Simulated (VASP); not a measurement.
A convergence study with VASP on Pt (fcc): one setting is varied, all else stays as given below, so the limit is that of these other settings. Each run relaxes cell and ions from the cell shown.

```yaml
crystal:
  lattice:
    - [0.00000, 1.96000, 1.96000]
    - [1.96000, 0.00000, 1.96000]
    - [1.96000, 1.96000, 0.00000]
  atoms:
    - { symbol: Pt, position: [0.00000, 0.00000, 0.00000] }
```

Level of theory: LDA (Ceperley-Alder, Perdew-Zunger), VASP's LDA PAW potentials (set 64) (plane waves; VASP). The tightest run used: 550 eV cut-off, 21×21×21 Γ-centred mesh, first-order Methfessel-Paxton smearing of 0.10 eV, potentials Pt.

| setting | relaxed volume (Å³/atom) | E (eV/atom) | irreducible k-points |
|---|---|---|---|
| 2×2×2 mesh | 19.046 | -3.3401 | 3 |
| 3×3×3 mesh | 15.256 | -6.8537 | 4 |
| 4×4×4 mesh | 14.716 | -7.6172 | 8 |
| 5×5×5 mesh | 15.047 | -7.1855 | 10 |
| 6×6×6 mesh | 14.662 | -7.6228 | 16 |
| 7×7×7 mesh | 14.877 | -7.4615 | 20 |

Q: These are the cheaper rows. Estimate the results at 21×21×21 mesh, and how far the last row shown lies from them.

A: 
| quantity | tightest run | last row shown is off by |
|---|---|---|
| relaxed volume (Å³/atom) | 14.791 | 0.086 |
| E (eV/atom) | -7.5037 | 0.0423 |

The compound is Pt in the fcc structure.
